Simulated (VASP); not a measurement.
An input for Quantum ESPRESSO's pw.x (written as the equivalent of a VASP run, and not itself run):

```
&CONTROL
  calculation = 'scf'
  pseudo_dir = './pseudo'
  outdir = './out'
  tprnfor = .true.
  tstress = .true.
/
&SYSTEM
  ibrav = 0
  nat = 4
  ntyp = 2
  ecutwfc = 86
  occupations = 'tetrahedra'
  input_dft = 'pbesol'
/
&ELECTRONS
  conv_thr = 7.3e-09
  electron_maxstep = 100
/
ATOMIC_SPECIES
  Ga 69.723 Ga.upf
  Se 78.971 Se.upf
CELL_PARAMETERS angstrom
     3.7479746    0.0000002   -0.0000000
    -1.8739866    3.2458410   -0.0000000
     0.0000000   -0.0000000   19.4619297
ATOMIC_POSITIONS crystal
  Ga   0.6666670  0.3333330  0.4376061
  Ga   0.6666670  0.3333330  0.5623939
  Se   0.3333330  0.6666670  0.3774653
  Se   0.3333330  0.6666670  0.6225347
K_POINTS automatic
  8 8 1 0 0 0
```

**Question.** Write the VASP files for the same calculation (PBEsol).

**Answer.** This is not unique; one that fits is 
### KPOINTS
```
Automatic mesh
0
Gamma
8 8 1
0 0 0
```

**INCAR**
```
# general
SYSTEM  = GaSe
PREC    = Accurate
ENCUT   = 400
LREAL   = .False.
LASPH   = .True.

# electronic loop
EDIFF   = 1E-7
NELM    = 100
ALGO    = Normal
LMAXMIX = 4

# smearing
ISMEAR  = -5

# functional
GGA     = PS

# ions
ISIF    = 2

# output
LWAVE   = .False.
LCHARG  = .True.
LORBIT  = 11
NEDOS   = 601
```

POSCAR:
```
GaSe
1.0
  3.7479745849   0.0000002189   0.0000000000
 -1.8739865877   3.2458410172   0.0000000000
  0.0000000000   0.0000000000  19.4619296711
Ga Se
2 2
direct
  0.6666670000   0.3333330000   0.4376060756
  0.6666670000   0.3333330000   0.5623939244
  0.3333330000   0.6666670000   0.3774652805
  0.3333330000   0.6666670000   0.6225347195
```

POTCAR, in this order: Ga_d Se (PBE.64 set). Program: vasp_std.

Limits of the translation: the potentials are each code's own (VASP's PAW set, PseudoDojo norm-conserving files in pw.x), so ENCUT and ecutwfc are chosen apart and not converted; conv_thr bounds pw.x's estimated SCF error, while EDIFF bounds the energy change between steps.

The cell is a sheet with vacuum, built from a generated structure.
